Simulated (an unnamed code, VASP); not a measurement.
# LaC2: VASP beside the unnamed code

Aim: how closely do two programs agree when they are given the same cell, functional and k mesh? The cell is taken from a series of VASP runs on this material, whose earlier steps may have relaxed, scaled or displaced it; both programs get it as it stands. Other levels of theory on this material are compared in a session of their own.

Program: the unnamed code. Level of theory: plane waves, with VASP 6.6.1 beside it; band structure at r2SCAN with rVV10. Results are calculated unless marked as measured.

## 1. Set-up

The structure is tetragonal, space group I4/mmm (No. 139). Conventional cell: a = 3.932 Å, b = 3.932 Å, c = 6.568 Å, α = 90.00°, β = 90.00°, γ = 90.00°. La has 10 C at 2.64 to 2.85 Å nearest. Nearest to C lie 1 C at 1.29 Å and 5 La at 2.64 to 2.85 Å. Farther neighbours are not listed.

## 2. The unnamed code: band structure, r2SCAN with rVV10

The unnamed code runs on its default PAW (the set named soft_2) files.

With cell and atoms fixed, the geometry can't cause a difference; cores, projectors, grids and the points listed under the comparison can.

Input file input.yaml:

```yaml
crystal:
  lattice:
    - [-1.9661423123, 1.9661423123, 3.2842433333]
    - [1.9661423123, -1.9661423123, 3.2842433333]
    - [1.9661423123, 1.9661423123, -3.2842433333]
  atoms:
    - { symbol: La, position: [0.0, 0.0, 0.0] }
    - { symbol: C, position: [0.4017310197, 0.4017310197, 0.0] }
    - { symbol: C, position: [0.5982689803, 0.5982689803, 0.0] }
hamiltonian:
  xc: r2scan
  pseudopotentials: { kind: paw }
  dispersion: rvv10
kpoints:
  mp_grid: { grid: [7, 7, 7] }
  band_path:
    path:
      - [0.0, 0.0, 0.0]
      - [0.0, 0.0, 0.2]
      - [0.0, 0.0, 0.4]
      - [-0.02389, 0.02389, 0.5]
      - [-0.09557, 0.09557, 0.5]
      - [-0.16725, 0.16725, 0.5]
      - [-0.22197, 0.22197, 0.45723]
      - [-0.28613, 0.28613, 0.39307]
      - [-0.3396, 0.3396, 0.3396]
      - [-0.20376, 0.20376, 0.20376]
      - [-0.06792, 0.06792, 0.06792]
      - [0.06667, 0.06667, -0.06667]
      - [0.26667, 0.26667, -0.26667]
      - [0.46667, 0.46667, -0.46667]
      - [0.45723, 0.54277, -0.45723]
      - [0.39307, 0.60693, -0.39307]
      - [0.3396, 0.6604, -0.3396]
      - [0.20376, 0.59624, -0.20376]
      - [0.06792, 0.53208, -0.06792]
      - [0.03333, 0.46667, 0.03333]
      - [0.13333, 0.36667, 0.13333]
      - [0.23333, 0.26667, 0.23333]
      - [0.31667, 0.31667, 0.13555]
      - [0.41667, 0.41667, -0.03613]
      - [0.5, 0.5, -0.1792]
      - [0.5, 0.5, -0.30752]
      - [0.5, 0.5, -0.43584]
      - [0.03333, 0.03333, 0.46667]
      - [0.13333, 0.13333, 0.36667]
      - [0.25, 0.25, 0.25]
    npoints: 1
scf:
  occupations: { method: gaussian, width: 0.05 }
  n_extra_bands: 7
output:
  forces: true
  stress: true
  eigenvalues: true
  write_density: true
  write_potential: true
  elf: true
  volumetric_format: npy
```

On the command line:

```sh
$ dft run input.yaml --threads 2 --pin off --max-ram 4608MiB --backend cpu --events-out ev --progress --plain --runs-dir out
```

Numbers of over 12 decimals in the logs are rounded to 6 here.

The program printed:

```text
scf.n_extra_bands = 7 over 10 filled bands (N_el = 19.0): the run solves 17 bands
Engine: dft, aarch64-unknown-linux-gnu
Pseudopotentials: kind: paw
Pseudopotential: La, paw, valence charge 11, recommended cutoff 500 eV (meta_gga), La.paw
Pseudopotential: C, paw, valence charge 4, recommended cutoff 500 eV (meta_gga), C.paw
Functional definition: r2SCAN+rVV10
  parameter k0 = 0.174
  parameter k1 = 0.065
  parameter a1 = 4.9479
  exchange = r2scan_x(k0 = k0, k1 = k1, a1 = a1)
  correlation = r2scan_c + rvv10(11.95, 0.0093)
Crystal: 3 atoms, lattice volume = 50.784 Å³
Basis set: ecut = 500 eV, 1251 PW (Γ), exchange–correlation on 144×144×144 points (64 copies of the dense FFT grid, shifted against one another)
Bands: 17, of which v1, the nominal top of the filled ones, is band 10 counted from 1 (9 counted from 0)
Symmetry: 16 space group operations
Space group: I4/mmm (ITA 139), of the structure as read, at distance tolerance 3.7e-5 Å
k-points: 40 of 343
Non-local potential: La, projectors of the file, l = 0: 3, l = 1: 2, l = 2: 2, l = 3: 3
Non-local potential: C, projectors of the file, l = 0: 2, l = 1: 2, l = 2: 1
PAW form: soft (Blöchl's): semilocal exchange-correlation on the pseudo side does not see the compensation charge
rVV10 density: all electrons in the spheres
PAW frozen core: La, regenerated for the run's functional (the file was generated under x = pbe(κ = 0.804, μ = 0.219515), c = pbe(β = 0.066725))
PAW frozen core: C, regenerated for the run's functional (the file was generated under x = pbe(κ = 0.804, μ = 0.219515), c = pbe(β = 0.066725))
PAW one-centre angular grid: La, 974 points (default); XC on 160 Gauss nodes
PAW one-centre angular grid: C, 302 points (default); XC on 239 of its mesh's 2573 points in the sphere
Initial density: superposition of atomic densities (neutral atoms: chi_scale 0, normalization atom), corrected by the library's trained network
Initial wavefunctions: pseudopotential atomic-orbital guess
Functional: x = r2scan, c = r2scan + rvv10(b = 11.95, C = 0.0093); τ floored in thin density (d = 2e-4 eV/Å³)
SCF iter   1: F=—  HF=-6766.484502 eV  |F-HF|=—  |Δ(HF+E_count)|=         —  Δρ=8.70e-3  dr2=5.77e-2  dr2_τ=3.05e-1  ethr=1.77e-3  ⟨swp⟩=4.8  Hψ=2973  notcnv=0
preconditioner: auto → Kerker (q_TF=auto, 2.316 Å⁻¹)  [metal: Δε(μ)=0.032 eV  Ē_g=12.826 eV  σ=0.050 eV  W_gap=0.33  n_scr=14 (ndim 8)  ℏωp=21.5 eV  f_vac=0.000  D(μ)=1.06/eV (n_scr^D=10)]
SCF iter   2: F=—  HF=-6766.517128 eV  |F-HF|=—  |Δ(HF+E_count)|=   3.26e-2  Δρ=5.02e-3  dr2=1.70e-2  dr2_τ=4.90e-4  ethr=3.04e-4  ⟨swp⟩=2.0  Hψ=1507  notcnv=0  defer=65
SCF iter   3: F=—  HF=-6766.511288 eV  |F-HF|=—  |Δ(HF+E_count)|=   5.84e-3  Δρ=1.01e-3  dr2=3.62e-4  dr2_τ=2.71e-5  ethr=8.97e-5  ⟨swp⟩=2.8  Hψ=1311  notcnv=0  defer=65
SCF iter   4: F=—  HF=-6766.511420 eV  |F-HF|=—  |Δ(HF+E_count)|=   1.32e-4  Δρ=2.92e-4  dr2=6.25e-5  dr2_τ=4.30e-6  ethr=1.91e-6  ⟨swp⟩=2.0  Hψ=1229  notcnv=0  defer=65
SCF iter   5: F=—  HF=-6766.511430 eV  |F-HF|=—  |Δ(HF+E_count)|=   1.04e-5  Δρ=7.52e-5  dr2=2.14e-6  dr2_τ=1.39e-7  ethr=3.29e-7  ⟨swp⟩=2.1  Hψ=971  notcnv=0  defer=65
SCF iter   6: F=—  HF=-6766.511432 eV  |F-HF|=—  |Δ(HF+E_count)|=   1.67e-6  Δρ=1.50e-5  dr2=1.01e-7  dr2_τ=6.08e-9  ethr=1.13e-8  ⟨swp⟩=2.0  Hψ=992  notcnv=0  defer=65
SCF iter   7: F=-6766.511432 eV  HF=-6766.511432 eV  |F-HF|=1.04e-9  |Δ(HF+E_count)|=   7.29e-8  Δρ=4.05e-6  dr2=1.25e-8  dr2_τ=2.52e-10  ethr=5.26e-10  ⟨swp⟩=12.8  Hψ=4473  notcnv=0
SCF 1 converged in 7 iterations: F = -6766.511432 eV  dr2 = 1.25e-8
  greatest PAW one-centre occupation: 0.967 electrons in one spin orbital (limit 2), on the La atom at site 0 (counted from 0), in its partial waves of l = 0
NSCF: frozen V_eff on 30 k-points
SCF converged after 7 iterations
Free energy (F): -6766.511432 eV
Harris-Foulkes:  -6766.511432 eV  (|F-HF|=1.04e-9)
Internal energy: -6766.509723 eV  (E = F + TS)
E sigma→0 (E₀):  -6766.510578 eV
Entropy (-TS):   -0.001709 eV (-0.570 meV/atom)
Fermi energy:    10.572537 eV
--- Per-component energies (eV) ---
  E_band       = -37.170224
  E_kinetic    = 365.130611
  E_local      = -507.517316  (includes V_loc(G=0)·N_el)
  E_nonlocal   = 149.260755
  E_hartree    = 152.770348
  E_xc         = -223.360488
  E_vxc        = -289.019214  (∫ρ·V_xc dr)
  E_paw        = -5638.802546  (= ΣΔE_a)
  E_vpaw       = -75.521514  (= ΣTr[D̂ρ^β])
  E_aug_tail   = 0.000006  (compensation charges beyond the density's cutoff)
  E_vtau       = 14.954378  (kinetic-family band-sum trace: ∫τ·v_τ [+ j·A + Jᵃ·Aᵃ] dr)
  E_ewald      = -1064.010058
  E_core_change = 0.018965  (= ΣΔE_core)
  E_smearing   = -0.001709  (= −TS)
  E_closure    = 0.000000  (closes the sum)
  Σ components = -6766.511432   (vs F -6766.511432, Δ=0.00e0)
--- Forces (eV/Å), atoms counted from 1 ---
  atom   1  La     0.00000000     0.00000000    -0.00000000
  atom   2  C      0.00000000     0.00000000     0.17619133
  atom   3  C      0.00000000     0.00000000    -0.17619133
  max |Σ_I F_I| component: 5.55e-17 eV/Å
--- Stress (GPa, compression-positive) ---
        0.050319       0.000000      -0.000000
        0.000000       0.050319       0.000000
        0.000000      -0.000000      -0.472462
  P = ⅓ Tr σ = -0.1239 GPa (-1.239 kbar)
--- Band table (eV; the first three rows and the last of 40) ---
  k-point 0: bands = [... 6 lower, 5.4330, 7.1147, 7.1147, 10.4674, 10.4674, 11.2381, 12.7582, 13.4226, ... 3 higher]
  k-point 1: bands = [... 6 lower, 5.4629, 6.3359, 7.0444, 9.8493, 11.2893, 11.9562, 13.0440, 13.3118, ... 3 higher]
  k-point 2: bands = [... 6 lower, 5.5298, 6.3307, 7.0694, 8.9096, 12.6337, 12.9037, 13.1505, 13.3091, ... 3 higher]
  k-point 39: bands = [... 6 lower, 6.5202, 6.6633, 7.5044, 10.4593, 13.0369, 13.0831, 13.2628, 13.2679, ... 3 higher]
```

Elapsed: 6.9 s, on 2 threads of Arm Neoverse V1, shared host; peak memory 0.58 GiB.

Reading the cycles: dr2 is the Hartree energy of the density residual (eV), the measure of convergence; HF is the Harris–Foulkes estimate of the energy, which meets the free energy F at convergence.

[end of part 1 of 2]

[Lines on the potential files, build, host, timing and source positions are cut from VASP's logs without a mark.]

[Logs are printed without paths, hosts, clocks, repeated set-up lines and the standing remarks that a program may print on its own settings, such as how far it seeks lower states.]

[Hosts, paths, dates, database ids (printed as entryN), source tags and the programs' standing remarks are cut or masked in the printed files.]
